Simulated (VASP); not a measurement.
# Ta (I4_1/amd) in VASP: further runs, part 2 of 2

VASP 6.6.1. The steps go on from the part before.

## (4) Single point, PBE (volume scaled by 0.52, PAW files)

INCAR reads:

```
PREC = Accurate
ENCUT = 520
EDIFF = 1E-6
ISMEAR = -1
SIGMA = 0.1
LREAL = F
LASPH = T
NELM = 60
ALGO = Normal
ISIF = 2
LWAVE = F
LCHARG = F
GGA = PE
NBANDS = 18
```

KPOINTS reads:

```
Automatic mesh
0
Gamma
  17 17 17
```

POSCAR reads:

```
Ta
1.0
   -2.1084615846      2.1084615846      1.1512227636
    2.1084615846     -2.1084615846      1.1512227636
    2.1084615846      2.1084615846     -1.1512227636
Ta
2
Direct
   -0.3750000000     -0.1250000000     -0.2500000000
    0.3750000000      0.1250000000      0.2500000000
```

Potentials or basis: VASP PAW PBE potentials, release 64 (Ta_pv).

The run is started by

```
> cat potpaw_PBE.64/Ta_pv/POTCAR > POTCAR
> mpirun -np 1 vasp_std > vasp.out
```

OUTCAR:

```text
PREC = Accurate
   ENCUT = 520
   EDIFF = 1E-6
   ISMEAR = -1
   LREAL = F
   LASPH = T
   NELM = 60
   ISIF = 2
   GGA = PE

 ion  position               nearest neighbor table
   1  0.625  0.875  0.750-   2 2.19   2 2.19   2 2.19   2 2.19   2 2.73   2 2.73   2 2.73   2 2.73
                             2 3.57   2 3.57
   2  0.375  0.125  0.250-   1 2.19   1 2.19   1 2.19   1 2.19   1 2.73   1 2.73   1 2.73   1 2.73
                             1 3.57   1 3.57

  LATTYP: Found a body centered tetragonal cell.
 ALAT       =     4.2169231692
 C/A-ratio  =     0.5460012988

  Lattice vectors:

 A1 = (  -2.1084615846,   2.1084615846,   1.1512227636)
 A2 = (   2.1084615846,  -2.1084615846,   1.1512227636)
 A3 = (   2.1084615846,   2.1084615846,  -1.1512227636)

Analysis of symmetry for initial positions (statically):
=====================================================================
 Subroutine PRICEL returns:
 Original cell was already a primitive cell.

 Routine SETGRP: Setting up the symmetry group for a
 body centered tetragonal supercell.

 Subroutine GETGRP returns: Found 16 space group operations
 (whereof  4 operations were pure point group operations)
 out of a pool of 16 trial point group operations.

The static configuration has the point symmetry C_2h.
 The point group associated with its full space group is D_4h.

Analysis of symmetry for dynamics (positions and initial velocities):
=====================================================================
 Subroutine PRICEL returns:
 Original cell was already a primitive cell.

 Routine SETGRP: Setting up the symmetry group for a
 body centered tetragonal supercell.

 Subroutine GETGRP returns: Found 16 space group operations
 (whereof  4 operations were pure point group operations)
 out of a pool of 16 trial point group operations.

The dynamic configuration has the point symmetry C_2h.
[... 109 lines left out ...]
   TEBEG  =    0.0;   TEEND  =   0.0 temperature during run
   PSTRESS=    0.0 pullay stress
   NELECT =      22.0000    total number of electrons
   NUPDOWN=      -1.0000    fix difference up-down
   EMIN   =  10.00;   EMAX   =-10.00  energy-range for DOS
   EFERMI =   0.00;   METHOD = LEGACY
   ISMEAR =    -1;   SIGMA  =   0.10  broadening in eV -4-tet -1-fermi 0-gaus
   EFERMI_NEDOS =   21; number of points for ismear=-14 and -15
   IALGO  =     38    algorithm
   IMIX   =      4    mixing-type and parameters
     AMIX     =   0.40;   BMIX     =  1.00
     AMIX_MAG =   1.60;   BMIX_MAG =  1.00
  volume/ion in A,a.u.               =      10.24        69.07
  Fermi-wavevector in a.u.,A,eV,Ry     =   1.676868  3.168821 38.258024  2.811885
  Thomas-Fermi vector in A             =   2.761235
   LORBIT       =      0    0 simple, 1 ext, 2 COOP (PROOUT), +10 PAW based schemes
   GGA     = PE    functional components
   LHFCALC =     F    Hartree Fock is set to
   AEXX    =    0.0000 exact exchange contribution
   IVDW    =     0    specifies the selected vdW correction
   LEPSILON=     F    determine dielectric tensor
   LRPA    =     F    only Hartree local field effects (RPA)
 non-spin polarized calculation
  energy-cutoff  :      520.00
  volume of cell :       20.47
 maximum number of plane-waves:       567
   NGX = 11   NGY = 11   NGZ = 11

 number of electron      21.9999997 magnetization

 Free energy of the ion-electron system (eV)
  ---------------------------------------------------
  ext. energy  EPLUGINS =         0.00000000
  ---------------------------------------------------
  free energy    TOTEN  =        -9.27786035 eV

  energy without entropy =       -9.24757126  energy(sigma->0) =       -9.26271581

 E-fermi :  12.1127     XC(G=0): -15.7427

 val. band max:       12.1064439165   @ k =  -0.1765  -0.4706   0.1176
 cond. band min:      12.1144380072   @ k =  -0.3529   0.3529   0.2353
 fundamental gap:      0.0079940907
 Fermi energy:        12.1127403874

 k-point     1 :       0.0000    0.0000    0.0000
  band No.  band energies     occupation
      1     -25.3290      2.00000
      2     -25.3290      2.00000
      3     -20.0598      2.00000
      4     -19.9855      2.00000
      5     -19.7460      2.00000
      6     -19.7460      2.00000
[... 481 lines left out ...]
      5     -19.8878      2.00000
      6     -19.7032      2.00000
[... 10 lines left out ...]
     17      24.1323      0.00000
     18      25.7982      0.00000

 [... further k-points ...]
[... 5 lines left out ...]
  --------------------------------------------------------------------------------------
  -------------------------------------------------------------------------------------
  Total       48.6999743     48.6999743     48.7342089      0.0000000     -0.0000000     -0.0000000
  in kB     3811.4354492   3811.4354492   3814.1147733      0.0000000     -0.0000000     -0.0000000
  external PRESSURE =    3812.3285572 kB  Pullay stress =       0.0000000 kB

 VOLUME and BASIS-vectors are now :
 -----------------------------------------------------------------------------
  energy-cutoff  :      520.00
  volume of cell :       20.47
      direct lattice vectors                 reciprocal lattice vectors
    -2.108461585  2.108461585  1.151222764     0.000000000  0.237139725  0.434320807
     2.108461585 -2.108461585  1.151222764     0.237139725  0.000000000  0.434320807
     2.108461585  2.108461585 -1.151222764     0.237139725  0.237139725  0.000000000

 POSITION                                       TOTAL-FORCE (eV/Angst)
 -----------------------------------------------------------------------------------
      2.10846      1.05423      0.86342        -0.000000      0.000000     -0.000000
      0.00000      1.05423      0.28781         0.000000     -0.000000      0.000000
 -----------------------------------------------------------------------------------
    total drift:                               -0.000000      0.000000      0.000000

  FREE ENERGIE OF THE ION-ELECTRON SYSTEM (eV)
  ---------------------------------------------------
  free  energy   TOTEN  =        -9.2778603458 eV

  energy  without entropy=       -9.2475712643  energy(sigma->0) =       -9.26271581
```

Run time: 3.6 min. Hardware: 1 thread of AMD EPYC 7R43 (Zen 3), shared host; peak memory 0.2 GiB.

Results:

```
Free energy            : -9.2779 eV
Pressure               : 381.2 GPa
Band gap on the k mesh : none (metal or under the smearing width)
```

Caveat: the cell as given lies far from equilibrium; so large a pressure means that the cell lies far from this level's equilibrium, or that cutoff or potentials fall short. Spin-orbit coupling is left out, which matters for the levels of Ta.
